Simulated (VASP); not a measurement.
These are LDA (Ceperley-Alder, Perdew-Zunger), VASP's LDA PAW potentials (set 64) (plane waves; VASP) values and carry that method's errors.

VASP input:

### POSCAR
```
CsSnBr3
1.0
  5.6710695099   0.0000000000   0.0000000000
  0.0000000000   5.6710695099   0.0000000000
  0.0000000000   0.0000000000   5.6710695099
Cs Sn Br
1 1 3
Direct
  0.0000000000   0.0000000000   0.0000000000
  0.5000000000   0.5000000000   0.5000000000
  0.5000000000   0.0000000000   0.5000000000
  0.0000000000   0.5000000000   0.5000000000
  0.5000000000   0.5000000000   0.0000000000
```

INCAR:
```
SYSTEM = CsSnBr3
PREC = Accurate
ENCUT = 400
EDIFF = 1E-6
NELM = 100
ALGO = Normal
LREAL = .FALSE.
LASPH = .TRUE.
ISMEAR = 1
SIGMA = 0.1
LMAXMIX = 4
LWAVE = .FALSE.
LCHARG = .FALSE.
IBRION = 2
ISIF = 3
NSW = 60
EDIFFG = -0.02
```

KPOINTS:
```
Automatic mesh
0
Gamma
5 5 5
0 0 0
```

POTCAR, in this order: Cs_sv Sn_d Br (LDA.64 set). Program: vasp_std.

Output of the run:

**OSZICAR**
```
       N       E                     dE             d eps       ncg     rms          rms(c)
DAV:   1     0.365122650020E+03    0.36512E+03   -0.17070E+04   520   0.140E+03
DAV:   2     0.320545180476E+02   -0.33307E+03   -0.32629E+03   614   0.324E+02
DAV:   3    -0.163716146604E+02   -0.48426E+02   -0.48126E+02   604   0.133E+02
DAV:   4    -0.182390510822E+02   -0.18674E+01   -0.18631E+01   646   0.305E+01
DAV:   5    -0.182823175850E+02   -0.43267E-01   -0.43206E-01   668   0.454E+00    0.620E+00
DAV:   6    -0.179544840034E+02    0.32783E+00   -0.67759E-01   756   0.472E+00    0.372E+00
DAV:   7    -0.179158050924E+02    0.38679E-01   -0.28796E-01   714   0.252E+00    0.968E-01
DAV:   8    -0.179130050433E+02    0.28000E-02   -0.37595E-02   700   0.136E+00    0.142E-01
DAV:   9    -0.179127481403E+02    0.25690E-03   -0.34863E-03   700   0.414E-01    0.614E-02
DAV:  10    -0.179127189448E+02    0.29196E-04   -0.27586E-04   750   0.107E-01    0.321E-02
DAV:  11    -0.179127165649E+02    0.23799E-05   -0.71842E-05   682   0.536E-02    0.128E-02
DAV:  12    -0.179127161407E+02    0.42418E-06   -0.62557E-06   642   0.137E-02
   1 F= -.17912716E+02 E0= -.17912840E+02  d E =-.179127E+02
       N       E                     dE             d eps       ncg     rms          rms(c)
DAV:   1    -0.179310548203E+02   -0.18338E-01   -0.37369E-01   708   0.571E+00    0.711E-01
DAV:   2    -0.179167429259E+02    0.14312E-01   -0.27415E-02   684   0.149E+00    0.277E-01
DAV:   3    -0.179138549283E+02    0.28880E-02   -0.99612E-03   696   0.844E-01    0.956E-02
DAV:   4    -0.179137455481E+02    0.10938E-03   -0.22326E-04   670   0.113E-01    0.708E-02
DAV:   5    -0.179136880803E+02    0.57468E-04   -0.68878E-05   730   0.705E-02    0.179E-02
DAV:   6    -0.179136859587E+02    0.21216E-05   -0.95687E-06   594   0.305E-02    0.227E-03
DAV:   7    -0.179136858924E+02    0.66303E-07   -0.28192E-07   310   0.470E-03
   2 F= -.17913686E+02 E0= -.17913810E+02  d E =-.969752E-03
```

File OUTCAR:
```
------------------------ aborting loop because EDIFF is reached ----------------------------------------
  FORCE on cell =-STRESS in cart. coord.  units (eV):
  Direction    XX          YY          ZZ          XY          YZ          ZX
  --------------------------------------------------------------------------------------
  Total       -0.0287756     -0.0287756     -0.0287756      0.0000000      0.0000000      0.0000000
  in kB       -0.2546309     -0.2546309     -0.2546309      0.0000000      0.0000000      0.0000000
  external PRESSURE =      -0.2546309 kB  Pullay stress =       0.0000000 kB
  volume of cell :      181.06
      direct lattice vectors                 reciprocal lattice vectors
     5.657285995  0.000000000  0.000000000     0.176763204 -0.000000000 -0.000000000
     0.000000000  5.657285995  0.000000000    -0.000000000  0.176763204  0.000000000
     0.000000000 -0.000000000  5.657285995    -0.000000000 -0.000000000  0.176763204
  FREE ENERGIE OF THE ION-ELECTRON SYSTEM (eV)
  ---------------------------------------------------
  free  energy   TOTEN  =       -17.9136858924 eV

  energy  without entropy=      -17.9140569583  energy(sigma->0) =      -17.91380958

 reached required accuracy - stopping structural energy minimisation
```
(Selected blocks of OUTCAR.)

### CONTCAR
```
CsSnBr3
   1.00000000000000
     5.6572859945134608    0.0000000000000000    0.0000000000000000
     0.0000000000000000    5.6572859945134608    0.0000000000000000
     0.0000000000000000   -0.0000000000000000    5.6572859945134608
  Cs              Sn              Br
     1     1     3
Direct
     0.0000000000000000    0.0000000000000000    0.0000000000000000
     0.5000000000000000    0.5000000000000000    0.5000000000000000
     0.5000000000000000    0.0000000000000000    0.5000000000000000
     0.0000000000000000    0.5000000000000000    0.5000000000000000
     0.5000000000000000    0.5000000000000000    0.0000000000000000
```

The structure comes from a computed database's CsSnBr3 entry (Pm-3m); how it stands against other phases isn't given here. This run relaxes it. Symmetry was kept, so distortions that lower it aren't found. The start is the result of an earlier pass.
